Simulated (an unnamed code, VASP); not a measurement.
**LiSnBr3 in two plane-wave programs**

Aim: how closely do two programs agree when they are given the same cell, functional and k mesh? The cell is generated by rule, not measured, and may not be a known phase. The cell is taken from a series of runs on this material, whose earlier steps may have relaxed, scaled, displaced or heated it; both programs get it as it stands.

Calculated with the unnamed code; plane waves, with VASP 6.6.1 beside it; PBEsol.

The structure was built from a prototype and need not be the compound's stable phase.

## Step 1: The starting structure

It takes space group Pm-3m (No. 221, cubic). Conventional cell: a = 5.998 Å, b = 5.998 Å, c = 5.998 Å, α = 90.00°, β = 90.00°, γ = 90.00°. Nearest to Li lie 12 Br at 4.24 Å. Sn has 6 Br at 3.00 Å nearest. Br has 2 Sn at 3.00 Å nearest. Farther neighbours and most contacts between anions are not listed.

Structure file:

```cif
data_structure
_symmetry_space_group_name_H-M 'Pm-3m'
_symmetry_Int_Tables_number 221
_cell_length_a 5.9976
_cell_length_b 5.9976
_cell_length_c 5.9976
_cell_angle_alpha 90.000
_cell_angle_beta 90.000
_cell_angle_gamma 90.000
_cell_volume 215.74
loop_
_atom_site_label
_atom_site_type_symbol
_atom_site_symmetry_multiplicity
_atom_site_Wyckoff_symbol
_atom_site_fract_x
_atom_site_fract_y
_atom_site_fract_z
_atom_site_occupancy
Li1 Li 1 a 0.00000 0.00000 0.00000 1
Sn1 Sn 1 b 0.50000 0.50000 0.50000 1
Br1 Br 3 c 0.50000 0.50000 0.00000 1
```

## Step 2: unnamed code: relaxation of cell and atoms, PBEsol

The unnamed code runs on its PAW soft_1 files.

The relaxed volume is the usual yardstick between codes: in a stiff, nearly cubic crystal its relative difference is about their pressure difference at one cell divided by the bulk modulus.

Contents of input.yaml:

```yaml
crystal:
  lattice:
    - [5.9976, 0.0, 0.0]
    - [0.0, 5.9976, 0.0]
    - [0.0, 0.0, 5.9976]
  atoms:
    - { symbol: Li, position: [0.0, 0.0, 0.0] }
    - { symbol: Sn, position: [0.5, 0.5, 0.5] }
    - { symbol: Br, position: [0.5, 0.5, 0.0] }
    - { symbol: Br, position: [0.5, 0.0, 0.5] }
    - { symbol: Br, position: [0.0, 0.5, 0.5] }
kpoints:
  mp_grid: { grid: [4, 4, 4] }
hamiltonian:
  xc: pbesol
  pseudopotentials: { kind: paw, paw: { folder: soft_1 }, xc_functional: pbe }
scf:
  occupations: { method: gaussian, width: 0.02 }
output:
  forces: true
  stress: true
  eigenvalues: true
  write_density: true
  write_potential: true
  elf: true
  volumetric_format: npy
relax:
  adjacent_minimum: "off"
  f_tol: 0.005
  max_steps: 80
  cell: { stress_tol: 0.05 }
```

The run is started by

```bash
$ dft run input.yaml --threads 4 --pin off --max-ram 16384MiB --backend cpu --events-out ev --progress --plain --runs-dir out
```

Numbers of over 12 decimals in the logs are rounded to 6 here.

Log:

```text
Engine: dft, aarch64-unknown-linux-gnu
Pseudopotentials: kind: paw
Pseudopotential: Li, paw, valence charge 3, recommended cutoff 420 eV (normal), soft_1/Li.paw
Pseudopotential: Sn, paw, valence charge 14, recommended cutoff 420 eV (normal), soft_1/Sn.paw
Pseudopotential: Br, paw, valence charge 7, recommended cutoff 420 eV (normal), soft_1/Br.paw
Functional definition: PBEsol
  exchange = pbesol_x
  correlation = pbesol_c
Crystal: 5 atoms, lattice volume = 215.741 Å³
Basis set: ecut = 420 eV, 4169 PW (Γ), exchange–correlation on 90×90×90 points (8 copies of the dense FFT grid, shifted against one another)
Bands: 24, of which v1, the nominal top of the filled ones, is band 19 counted from 1 (18 counted from 0)
Symmetry: 48 space group operations
Space group: Pm-3m (ITA 221), of the structure as read, at distance tolerance 6.0e-5 Å
k-points: 10 of 64
Non-local potential: Li, projectors of the file, l = 0: 3, l = 1: 2, l = 2: 1
Non-local potential: Sn, projectors of the file, l = 0: 2, l = 1: 2, l = 2: 2, l = 3: 1
Non-local potential: Br, projectors of the file, l = 0: 2, l = 1: 2, l = 2: 2
PAW form: soft (Blöchl's): semilocal exchange-correlation on the pseudo side does not see the compensation charge
PAW frozen core: Sn, regenerated for the run's functional, and the local potential with it (the file was generated under x = pbe(κ = 0.804, μ = 0.219515), c = pbe(β = 0.066725))
PAW frozen core: Br, regenerated for the run's functional, and the local potential with it (the file was generated under x = pbe(κ = 0.804, μ = 0.219515), c = pbe(β = 0.066725))
PAW one-centre angular grid: Li, 110 points (default); XC on 64 Gauss nodes
PAW one-centre angular grid: Sn, 590 points (default); XC on 64 Gauss nodes
PAW one-centre angular grid: Br, 110 points (default); XC on 64 Gauss nodes
Initial density: superposition of atomic densities (chi_scale 0.1, normalization cell), built separately for each of the 2 bonded fragments (scf.initial_density.interfragment_charge_transfer: auto; true builds it for the cell as a whole; a typed value also counts as a typed key of the start: scf.initial_density.chi_scale says what that changes, if anything)
Initial wavefunctions: pseudopotential atomic-orbital guess
Functional: x = pbesol(κ = 0.804, μ = 0.123457), c = pbesol(β = 0.046)
SCF iter   1: F=—  HF=-14366.584308 eV  |F-HF|=—  |Δ(HF+E_count)|=         —  Δρ=1.84e-2  dr2=1.84e0  ethr=3.10e-3  ⟨swp⟩=7.6  Hψ=1310  notcnv=0
preconditioner: auto → Resta (q_TF=auto, 2.043 Å⁻¹)  ε∞=4.4  [insulator: Δε(μ)=0.634 eV  Ē_g=6.109 eV  σ=0.020 eV  W_gap=1.00  n_scr=26 (ndim 8)  ℏωp=11.3 eV  f_vac=0.038  D(μ)=0.00/eV (n_scr^D=0)  ε∞_Penn≈4.4]
SCF iter   2: F=—  HF=-14366.064118 eV  |F-HF|=—  |Δ(HF+E_count)|=   5.20e-1  Δρ=9.32e-3  dr2=7.43e-1  ethr=3.10e-3  ⟨swp⟩=3.0  Hψ=571  notcnv=0  defer=10
SCF iter   3: F=—  HF=-14365.816850 eV  |F-HF|=—  |Δ(HF+E_count)|=   2.47e-1  Δρ=3.12e-3  dr2=1.06e-1  ethr=1.95e-3  ⟨swp⟩=3.4  Hψ=398  notcnv=0  defer=10
SCF iter   4: F=—  HF=-14365.802811 eV  |F-HF|=—  |Δ(HF+E_count)|=   1.40e-2  Δρ=1.11e-3  dr2=7.91e-3  ethr=2.80e-4  ⟨swp⟩=3.7  Hψ=509  notcnv=0  defer=10
SCF iter   5: F=—  HF=-14365.806222 eV  |F-HF|=—  |Δ(HF+E_count)|=   3.41e-3  Δρ=2.66e-4  dr2=3.38e-4  ethr=2.08e-5  ⟨swp⟩=2.7  Hψ=378  notcnv=0  defer=10
SCF iter   6: F=—  HF=-14365.806526 eV  |F-HF|=—  |Δ(HF+E_count)|=   3.04e-4  Δρ=8.29e-5  dr2=1.58e-5  ethr=8.90e-7  ⟨swp⟩=2.5  Hψ=431  notcnv=0  defer=10
SCF iter   7: F=—  HF=-14365.806536 eV  |F-HF|=—  |Δ(HF+E_count)|=   9.98e-6  Δρ=1.62e-5  dr2=1.14e-6  ethr=4.15e-8  ⟨swp⟩=2.8  Hψ=432  notcnv=0  defer=10
SCF iter   8: F=-14365.806539 eV  HF=-14365.806538 eV  |F-HF|=1.77e-7  |Δ(HF+E_count)|=   2.69e-6  Δρ=3.39e-6  dr2=4.59e-8  ethr=2.63e-10  ⟨swp⟩=14.8  Hψ=2103  notcnv=0
SCF 1 converged in 8 iterations: F = -14365.806539 eV  dr2 = 4.59e-8
  greatest PAW one-centre occupation: 0.999 electrons in one spin orbital (limit 2), on the Li atom at site 0 (counted from 0), in its partial waves of l = 0
relax step   1: F+E_penalty+E_count = -14365.80653852 eV  Δ(F+E_penalty+E_count) = +0.000e0 eV  max|allowed force component| = 2.233e-29 eV/Å  Δτ_max = 0.0000 Å  P = -2.228 GPa  Ω = 215.741 Å³  (8 SCF iters, dr2 threshold 1.00e-7 eV, accepted)
[...]
relax step   3: F+E_penalty+E_count = -14366.02072337 eV  Δ(F+E_penalty+E_count) = -3.851e-2 eV  max|allowed force component| = 7.205e-30 eV/Å  Δτ_max = 0.0000 Å  P = +0.383 GPa  Ω = 185.110 Å³  energy of the carried Pulay correction = +1.128e-3 eV  (6 SCF iters, dr2 threshold 5.00e-7 eV, accepted)
[...]
relax step   4: F+E_penalty+E_count = -14366.02429751 eV  Δ(F+E_penalty+E_count) = -3.574e-3 eV  max|allowed force component| = 1.171e-29 eV/Å  Δτ_max = 0.0000 Å  P = -0.034 GPa  Ω = 188.542 Å³  energy of the carried Pulay correction = +9.933e-4 eV  (5 SCF iters, dr2 threshold 3.66e-7 eV, accepted)
[...]
relax step   5: F+E_penalty+E_count = -14366.02340894 eV  Δ(F+E_penalty+E_count) = +8.886e-4 eV  max|allowed force component| = 8.161e-30 eV/Å  Δτ_max = 0.0000 Å  P = -0.035 GPa  Ω = 188.542 Å³  stress off target by 3.55e-2 GPa  SCF on the basis re-selected at this cell (its energy is not comparable with the rows above)  (6 SCF iters)
basis re-selected at this cell: Δ(F+E_penalty+E_count) = +8.886e-4 eV, ΔP = -0.001 GPa vs the last step (what re-selecting the basis moved, of the pressure what is left beyond the Pulay correction that the steps carried, after the strain that the cell walked since its last selection, with what the two solves' SCF thresholds leave and, on support functions, any second-order correction that the steps lacked; it is no measure of the basis error at this ecutwfc). The dense FFT grid was sized anew with the basis: this SCF ran on 40×40×40 points, the steps before it on 45×45×45, so part of this shift can come from that change (see relax.cell in the input reference). [rest of the remark cut]
SCF converged after 6 iterations
Free energy (F): -14366.023409 eV
Harris-Foulkes:  -14366.023409 eV  (|F-HF|=2.73e-11)
Internal energy: -14366.023409 eV  (E = F + TS)
E sigma→0 (E₀):  -14366.023409 eV
Fermi energy:    3.734182 eV
--- Per-component energies (eV) ---
  E_band       = -365.016896
  E_kinetic    = 575.006336
  E_local      = -2882.423715  (includes V_loc(G=0)·N_el)
  E_nonlocal   = 283.413783
  E_hartree    = 1214.505681
  E_xc         = -717.100566
  E_vxc        = -417.140307  (∫ρ·V_xc dr)
  E_paw        = -11123.377795  (= ΣΔE_a)
  E_vpaw       = -352.884838  (= ΣTr[D̂ρ^β])
  E_aug_tail   = 0.000544  (compensation charges beyond the density's cutoff)
  E_ewald      = -1716.609328
  E_core_change = 0.561652  (= ΣΔE_core)
  E_smearing   = -0.000000  (= −TS)
  E_closure    = -0.000000  (closes the sum)
  Σ components = -14366.023409   (vs F -14366.023409, Δ=0.00e0)
--- Forces (eV/Å), atoms counted from 1 ---
  atom   1  Li     0.00000000    -0.00000000    -0.00000000
  atom   2  Sn     0.00000000     0.00000000    -0.00000000
  atom   3  Br    -0.00000000     0.00000000     0.00000000
  atom   4  Br    -0.00000000     0.00000000     0.00000000
  atom   5  Br    -0.00000000     0.00000000    -0.00000000
  max |Σ_I F_I| component: 1.31e-29 eV/Å
--- Stress (GPa, compression-positive) ---
       -0.035459      -0.000000       0.000000
       -0.000000      -0.035459      -0.000000
        0.000000      -0.000000      -0.035459
  P = ⅓ Tr σ = -0.0355 GPa (-0.355 kbar)
--- Band table (eV; the first three rows and the last of 10) ---
  k-point 0: bands = [... 15 lower, 0.2336, 0.2720, 0.2720, 0.2720, 3.8906, 7.8788, 7.8788, 7.8788, ... 1 higher]
  k-point 1: bands = [... 15 lower, 0.1718, 0.2652, 0.2652, 0.4690, 4.3621, 6.6507, 6.7454, 7.3673, ... 1 higher]
  k-point 2: bands = [... 15 lower, 0.1124, 0.2741, 0.2741, 1.4227, 4.8034, 5.2995, 5.6428, 7.1923, ... 1 higher]
  k-point 9: bands = [... 15 lower, 0.7824, 0.7824, 0.7824, 3.6534, 3.8176, 3.8176, 3.8176, 4.6460, ... 1 higher]
--- Relaxed structure (4 steps of the walk, 4 accepted, 1 SCFs on fresh bases) ---
  F+E_penalty+E_count = -14366.02340894 eV   max|allowed force component| = 8.161e-30 eV/Å   (the final SCF, on the basis selected at the relaxed cell)
  cell:  # Å, volume = 188.5418 Å³
    - [5.734152, 0, 0]
    - [0, 5.734152, 0]
    - [0, 0, 5.734152]
  atoms:
    - { symbol: Li, position: [0, 0, 0] }
    - { symbol: Sn, position: [0.5, 0.5, 0.5] }
    - { symbol: Br, position: [0.5, 0.5, 0] }
    - { symbol: Br, position: [0.5, 0, 0.5] }
    - { symbol: Br, position: [0, 0.5, 0.5] }
```

Run time: 4.6 s. Hardware: 4 threads of Arm Neoverse V2, shared host; peak memory 0.53 GiB.

The column dr2 measures how far the density is from self-consistency, as an energy; F and HF (Harris–Foulkes) agree once it is small.

[end of part 1 of 2]

[Lines on the potential files, build, host, timing and source positions are cut from VASP's logs without a mark.]

[Logs are printed without paths, hosts, clocks, repeated set-up lines and the standing remarks that a program may print on its own settings, such as how far it seeks lower states.]

[Hosts, paths, dates, database ids (printed as entryN), source tags and the programs' standing remarks are cut or masked in the printed files.]

[VASP runs that did not converge can be left out without a line of their own.]
